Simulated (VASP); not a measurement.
A cell of HgS (zinc blende) near equilibrium:

```yaml
crystal:
  lattice:
    - [0.00000, 2.99978, 2.99978]
    - [2.99978, 0.00000, 2.99978]
    - [2.99978, 2.99978, 0.00000]
  atoms:
    - { symbol: Hg, position: [0.00000, 0.00000, 0.00000] }
    - { symbol: S, position: [0.25000, 0.25000, 0.25000] }
```

All values below come from PBE GGA, VASP's PBE PAW potentials (set 64) (plane waves; VASP).

```csv
run,ΔE (meV/atom),σxx,σyy,σzz,"largest shear component, with its sign (GPa)"
as it is,0.0,0.10,0.10,0.10,0.00
after one change,0.3,-0.40,-0.48,-0.48,0.00
```
Stress is in GPa, positive when the cell is compressed.

Task: Which change was made?
A) isotropic strain of -1.0 %
B) biaxial strain of +1.0 % in the xy plane
C) isotropic strain of +2.0 %
D) biaxial strain of +0.5 % in the yz plane

Result: D, biaxial strain of +0.5 % in the yz plane

The compound is HgS in the zinc blende structure, metacinnabar; cinnabar is the stable form.
